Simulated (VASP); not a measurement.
Consider the following.

```xyz
2
Lattice="0.0000 3.1062 3.2022 3.1062 0.0000 3.2022 3.1062 3.1062 0.0000" Properties=species:S:1:pos:R:3 pbc="T T T"
Sn     0.0000     0.0000     0.0000
Te     3.1062     3.1062     3.2022
```

Calculation: PBE GGA, VASP's PBE PAW potentials (set 64) (plane waves; VASP 6.6.1). Settings: 480 eV cut-off, 8×8×8 Γ-centred mesh, Gaussian smearing of 0.050 eV, potentials Sn_d Te.

Question: Give the stress tensor in GPa (positive for a compressed cell).

Answer: 
```
4.38  0.00  0.00
0.00  4.38  0.00
0.00  0.00  0.40
```
The pressure is its mean diagonal, 3.05 GPa.

The compound is SnTe in the rock salt structure, which distorts at low temperature. This cell was strained or had an atom moved on purpose.
